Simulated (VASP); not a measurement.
A convergence study with VASP on FeAl (CsCl type): one setting is varied, all else stays as given below, so the limit is that of these other settings.

```yaml
crystal:
  lattice:
    - [2.91000, 0.00000, 0.00000]
    - [0.00000, 2.91000, 0.00000]
    - [0.00000, 0.00000, 2.91000]
  atoms:
    - { symbol: Al, position: [0.50000, 0.50000, 0.50000] }
    - { symbol: Fe, position: [0.00000, 0.00000, 0.00000] }
```

Computed with PBE GGA, VASP's PBE PAW potentials (set 64) (plane waves; VASP). The tightest run used: 550 eV cut-off, 22×22×22 Γ-centred mesh, tetrahedra with Blöchl corrections, potentials Al Fe.

The settings run are 3×3×3 mesh; 4×4×4 mesh; 5×5×5 mesh; 6×6×6 mesh; 7×7×7 mesh; 8×8×8 mesh; 9×9×9 mesh; 10×10×10 mesh; 11×11×11 mesh; 12×12×12 mesh; 13×13×13 mesh; 14×14×14 mesh; 15×15×15 mesh; 16×16×16 mesh; 17×17×17 mesh; 18×18×18 mesh; 19×19×19 mesh; 20×20×20 mesh; 21×21×21 mesh; 22×22×22 mesh. From which on does the stress (every component) stay within 0.1 GPa of the tightest run?

From 7×7×7 mesh on: it is off by 0.05 there and by no more than 0.1 in any finer run, while 6×6×6 mesh is off by 0.12.
```tsv
setting	E (eV/atom)	pressure (GPa)	irreducible k-points	difference judged (GPa)
3×3×3 mesh	-6.2513	-7.11	4	0.01
4×4×4 mesh	-6.3419	-7.82	10	0.72
5×5×5 mesh	-6.2774	-6.67	10	0.43
6×6×6 mesh	-6.3032	-7.22	20	0.12
7×7×7 mesh	-6.2948	-7.05	20	0.05
8×8×8 mesh	-6.2942	-7.05	35	0.05
9×9×9 mesh	-6.2967	-7.06	35	0.05
10×10×10 mesh	-6.2956	-7.09	56	0.01
11×11×11 mesh	-6.2942	-7.09	56	0.01
12×12×12 mesh	-6.2955	-7.11	84	0.01
13×13×13 mesh	-6.2949	-7.09	84	0.01
14×14×14 mesh	-6.2947	-7.10	120	0.00
15×15×15 mesh	-6.2955	-7.10	120	0.00
16×16×16 mesh	-6.2950	-7.09	165	0.01
17×17×17 mesh	-6.2951	-7.10	165	0.00
18×18×18 mesh	-6.2952	-7.10	220	0.00
19×19×19 mesh	-6.2950	-7.10	220	0.00
20×20×20 mesh	-6.2951	-7.10	286	0.00
21×21×21 mesh	-6.2951	-7.11	286	0.00
22×22×22 mesh	-6.2950	-7.10	364	0.00
```

The compound is FeAl in the CsCl type structure. The cell was not relaxed at this level. The run is not spin-polarised, so no magnetic state was tried. The electron count is odd and the run is not spin-polarised, which forces a metal.
